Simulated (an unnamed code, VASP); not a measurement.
# ZrSeS: VASP beside the unnamed code, part 2 of 2

Aim: how closely do two programs agree when they are given the same cell, functional and k mesh? Of the first pair: The structure shown is the end of the unnamed-code relaxation below.

VASP 6.6.1 and the unnamed code.

So far. Step 3 (VASP: single point, PBEsol, relaxed atoms in a fixed …): The run ends at a pressure of -0.18 GPa, with forces up to 0.026 eV/Å.

### 6. VASP: single point, PBEsol, relaxed atoms in a fixed cell, pair 2

Level of this step: PBEsol; plane waves and PAW (Zr_sv, S, Se) (VASP).

The same cell, functional, mesh and smearing now go to VASP, with its own data sets.

File INCAR:

```
SYSTEM = ZrSeS
PREC = Accurate
ENCUT = 400
EDIFF = 1E-06
NELM = 120
ISMEAR = 0
SIGMA = 0.02
LREAL = .FALSE.
ALGO = Normal
GGA = PS
NBANDS = 18
LASPH = .TRUE.
LORBIT = 11
LWAVE = .FALSE.
LCHARG = .FALSE.
ISIF = 2
LDIPOL = .TRUE.
IDIPOL = 3
DIPOL = 0.5 0.5 0.332
LVHAR = .TRUE.
GGA_COMPAT = .FALSE.
EFERMI = MIDGAP
NELMDL = -8
KPAR = 2
```

File POSCAR:

```
ZrSeS
1.0
    3.7958941755      0.0000000000      0.0000000000
   -1.8979470878      3.1915929962      0.0000000000
    0.0000000000      0.0000000000     30.0000000000
Zr S Se
1 1 1
Direct
    0.9993515880      0.9987031760      0.3349906506
    0.3359437664      0.6718875328      0.3803554481
    0.6647046456      0.3294092911      0.2813205680
```

File KPOINTS:

```
Automatic mesh
0
Gamma
12 12 1
0 0 0
```

Potentials, in the order of the species: Zr_sv, S and Se (PBE family, release 64).

Command:

```bash
$ mpirun -np 2 vasp_std
```

Numbers of over 12 decimals in the logs are rounded to 6 here.

What it wrote:

```text
[banner, memory and clock lines left out]
running    2 mpi-ranks, on    1 nodes
[...]
[... a notice as in an earlier step ...]

 LDA part: xc-table for (Slater+PW92), standard interpolation
 POSCAR, INCAR and KPOINTS ok, starting setup
[...]
entering main loop
       N       E                     dE             d eps       ncg     rms          rms(c)
DAV:   1     0.133127256309E+03    0.13313E+03   -0.91859E+03  2140   0.784E+02
DAV:   2    -0.585253893559E+01   -0.13898E+03   -0.13610E+03  2096   0.189E+02
DAV:   3    -0.231025805395E+02   -0.17250E+02   -0.17214E+02  2922   0.593E+01
DAV:   4    -0.234811590888E+02   -0.37858E+00   -0.37795E+00  2214   0.849E+00
[...]
DAV:  25    -0.216180998106E+02   -0.16318E-05   -0.22744E-08  1480   0.429E-04    0.147E-04
DAV:  26    -0.216181013573E+02   -0.15467E-05   -0.30426E-08  1426   0.438E-04    0.218E-04
DAV:  27    -0.216181017848E+02   -0.42745E-06   -0.31719E-09  1320   0.219E-04
   1 F= -.21618102E+02 E0= -.21618102E+02  d E =-.259692-123
```

Parts of OUTCAR (step 6):

```text
  Total       -1.4942459     -0.3067548      0.0239670      0.0000000      0.0026259     -0.0000000
  in kB       -6.5870324     -1.3522564      0.1056529      0.0000000      0.0115758     -0.0000000
  external PRESSURE =      -2.6112119 kB  Pullay stress =       0.0000000 kB

 POSITION                                       TOTAL-FORCE (eV/Angst)
 -----------------------------------------------------------------------------------
      1.89795      3.18745     10.04972         0.000000     -0.000183      0.004810
     -0.00000      2.14439     11.41066        -0.000000      0.001147      0.020268
      1.89795      1.05134      8.43962         0.000000     -0.000963     -0.025078
 -----------------------------------------------------------------------------------
    total drift:                               -0.000002     -0.000112     -0.000061

  FREE ENERGIE OF THE ION-ELECTRON SYSTEM (eV)
  ---------------------------------------------------
  free  energy   TOTEN  =       -21.6181017848 eV

  energy  without entropy=      -21.6181017848  energy(sigma->0) =      -21.61810178

[... 1 part as in an earlier step ...]

[... 2 further parts left out ...]
[key lines of the parts left out:]
E-fermi :  -3.4364
```

The run ends at a pressure of -0.26 GPa, with forces up to 0.025 eV/Å.

### 7. Differences

What differs besides the data sets and the points named for the pairs above, as far as they apply: the data sets hold 34 valence electrons in the unnamed code (on its PAW soft_1 files) and 24 in VASP. Total energies have different zeros and are not compared.

Both answers:

```
              quantity  unnamed  VASP  difference
gap on the k mesh (eV)   0.667  0.665      +0.002
```

The largest component of a force difference here is 25 meV/Å. A gap on the mesh is an upper bound, since the band edges may lie between its points. Where the cell holds vacuum, a pressure given here is an average over it and none of the material.

### 8. The unnamed code: relaxation, PBEsol

The two programs are compared at the cell with which this relaxation starts, whose forces are those of its first step.

The structure compared here is the start of the unnamed-code relaxation; VASP solves that cell, so the two are compared at the walk's first step.

File input.yaml:

```yaml
crystal:
  lattice:
    - [3.685334151, 0.0, 0.0]
    - [-1.8426670755, 3.1277611362, 0.0]
    - [0.0, 0.0, 30.0]
  atoms:
    - { symbol: Zr, position: [-0.0001967014, -0.0003934028, 0.3349126508] }
    - { symbol: S, position: [0.3342720103, 0.6685440205, 0.3815543873] }
    - { symbol: Se, position: [0.6659246911, 0.3318493823, 0.2801996286] }
  periodic: [true, true, false]
kpoints:
  mp_grid: { grid: [12, 12, 1] }
hamiltonian:
  xc: pbesol
  pseudopotentials: { kind: paw, paw: { folder: soft_1 }, xc_functional: pbe }
scf:
  occupations: { method: gaussian, width: 0.02 }
output:
  forces: true
  stress: true
  eigenvalues: true
relax:
  adjacent_minimum: "off"
  f_tol: 0.001
  max_steps: 60
```

Command:

```bash
$ dft run input.yaml --threads 4 --pin off --max-ram 16384MiB --backend cpu --events-out ev --progress --plain --runs-dir out
```

What it wrote:

```text
[...]
Crystal: 3 atoms, lattice volume = 345.805 Å³
Basis set: ecut = 420 eV, 6697 PW (Γ), exchange–correlation on 50×50×432 points (8 copies of the dense FFT grid, shifted against one another)
Bands: 21, of which v1, the nominal top of the filled ones, is band 17 counted from 1 (16 counted from 0)
Symmetry: 2 space group operations
[...]
--- Relaxed structure (7 steps of the walk, 5 accepted, 0 SCFs on fresh bases) ---
  F+E_penalty+E_count = -10442.09143591 eV   max|allowed force component| = 9.355e-5 eV/Å
  cell:  # Å, volume = 345.8053 Å³
    - [3.685334151, 0.0, 0.0]
    - [-1.8426670755, 3.1277611362, 0.0]
    - [0.0, 0.0, 30.0]
  atoms:
    - { symbol: Zr, position: [-0.000489568, -0.000979135, 0.334900] }
    - { symbol: S, position: [0.335302, 0.670605, 0.381849] }
    - { symbol: Se, position: [0.665187, 0.330375, 0.279918] }
[key lines of the parts left out:]
SCF converged after 8 iterations
Free energy (F): -10442.091436 eV
Fermi energy:    -5.451631 eV
P = ½ c Tr σ = 0.9200 N/m
```

It took 61 s on 4 threads of Arm Neoverse V1, shared host; peak memory 0.79 GiB.

### 9. VASP: single point, PBEsol, start cell, pair 3

The same cell, functional, mesh and smearing now go to VASP, with its own data sets.

INCAR is that of step 6.

File POSCAR:

```
ZrSeS
1.0
    3.6853341510      0.0000000000      0.0000000000
   -1.8426670755      3.1277611362      0.0000000000
    0.0000000000      0.0000000000     30.0000000000
Zr S Se
1 1 1
Direct
    0.9998033737      0.9996067475      0.3349126667
    0.3342720094      0.6685440188      0.3815544000
    0.6659247549      0.3318495099      0.2801996333
```

KPOINTS is that of step 6.

Command:

```bash
$ mpirun -np 2 vasp_std
```

What it wrote:

```text
[... set-up lines as in an earlier step ...]
 entering main loop
       N       E                     dE             d eps       ncg     rms          rms(c)
DAV:   1     0.134995754315E+03    0.13500E+03   -0.92279E+03  2124   0.788E+02
DAV:   2    -0.581400390178E+01   -0.14081E+03   -0.13869E+03  2122   0.193E+02
DAV:   3    -0.229981506380E+02   -0.17184E+02   -0.17149E+02  2862   0.597E+01
DAV:   4    -0.233254195669E+02   -0.32727E+00   -0.32662E+00  2176   0.863E+00
[...]
DAV:  25    -0.216271764606E+02   -0.52380E-05   -0.17482E-07  1546   0.101E-03    0.198E-04
DAV:  26    -0.216271776282E+02   -0.11676E-05   -0.20128E-08  1508   0.419E-04    0.111E-04
DAV:  27    -0.216271786181E+02   -0.98991E-06   -0.13535E-08  1412   0.343E-04
   1 F= -.21627179E+02 E0= -.21627179E+02  d E =-.217122E-45
```

Hardware: 2 MPI ranks of AMD EPYC 9R45 (Zen 5), shared host.

From OUTCAR (step 9):

```text
  Total        0.3764262      1.3260500      0.3273925      0.0000000      0.1282663      0.0000000
  in kB        1.7440490      6.1438243      1.5168675      0.0000000      0.5942806      0.0000000
  external PRESSURE =       3.1349136 kB  Pullay stress =       0.0000000 kB

 POSITION                                       TOTAL-FORCE (eV/Angst)
 -----------------------------------------------------------------------------------
      1.84267      3.12653     10.04738         0.000000     -0.018095     -0.001088
      0.00000      2.09105     11.44663         0.000000      0.051996      0.123353
      1.84267      1.03795      8.40599        -0.000000     -0.033901     -0.122265
 -----------------------------------------------------------------------------------
    total drift:                                0.000000     -0.000090     -0.000007

  FREE ENERGIE OF THE ION-ELECTRON SYSTEM (eV)
  ---------------------------------------------------
  free  energy   TOTEN  =       -21.6271786181 eV

  energy  without entropy=      -21.6271786181  energy(sigma->0) =      -21.62717862

[... 1 part as in an earlier step ...]

[... 2 further parts left out ...]
[key lines of the parts left out:]
E-fermi :  -3.3002
```

The run ends at a pressure of 0.31 GPa, with forces up to 0.13 eV/Å.

### 10. Side by side

What differs besides the data sets and the points named for the pairs above, as far as they apply: the data sets hold 34 valence electrons in the unnamed code (on its PAW soft_1 files) and 24 in VASP. Total energies have different zeros and are not compared.

Forces (eV/Å; atoms numbered as in POSCAR):

```
atom        unnamed x, y, z           VASP x, y, z
 Zr1  0.000, -0.019, -0.008  0.000, -0.018, -0.001
  S2    0.000, 0.051, 0.102    0.000, 0.052, 0.123
 Se3  0.000, -0.033, -0.094  0.000, -0.034, -0.122
```

The forces differ by 12 meV/Å r.m.s., which is 19.5 % of the r.m.s. force of 0.062 eV/Å (both taken over all components). Where the cell holds vacuum, a pressure given here is an average over it and none of the material.

### 11. What the set-up changes

Further runs change the set-up of one program: the unnamed code's method, potentials or start, or VASP's data sets, cutoff or form of LDA. The table gives that difference for each run.

```
                                                                 run  r.m.s. force difference (meV/Å)
                                                            as above                               12
VASP with the data sets Zr_sv, S and Se_sv_GW and a cutoff of 620 eV                              7.3
```

### 12. Results

* difference in gap on the k mesh (single point, PBEsol, relaxed atoms in a fixed cell, pair 1): 0.0022 eV
* r.m.s. force difference (single point, PBEsol, relaxed atoms in a fixed cell, pair 1): 11 meV/Å
* difference in gap on the k mesh (single point, PBEsol, relaxed atoms in a fixed cell, pair 2): 0.0022 eV
* r.m.s. force difference (single point, PBEsol, relaxed atoms in a fixed cell, pair 2): 11 meV/Å
* r.m.s. force difference (single point, PBEsol, start cell, pair 3): 12 meV/Å

What this shows: The r.m.s. force difference is 12 meV/Å (single point, PBEsol, start cell, pair 3), at about the 12 meV/Å picked in this series as the mark of a large difference. The data sets hold unlike numbers of valence electrons (34 in the unnamed code and 24 in VASP), so part of the differences may come from the potentials. Single point, PBEsol, start cell, pair 3, VASP with the data sets Zr_sv, S and Se_sv_GW and a cutoff of 620 eV: r.m.s. force difference goes from 12 to 7.3 meV/Å. 11 further pairs of this series are not shown here. Such differences can come from data sets, numerical settings and the points named under the comparisons, not from the functional's error against experiment.

[Lines on the potential files, build, host, timing and source positions are cut from VASP's logs without a mark.]

[Logs are printed without paths, hosts, clocks, repeated set-up lines and the standing remarks that a program may print on its own settings, such as how far it seeks lower states.]

[Hosts, paths, dates, database ids (printed as entryN), source tags and the programs' standing remarks are cut or masked in the printed files.]

[VASP runs that did not converge can be left out without a line of their own.]
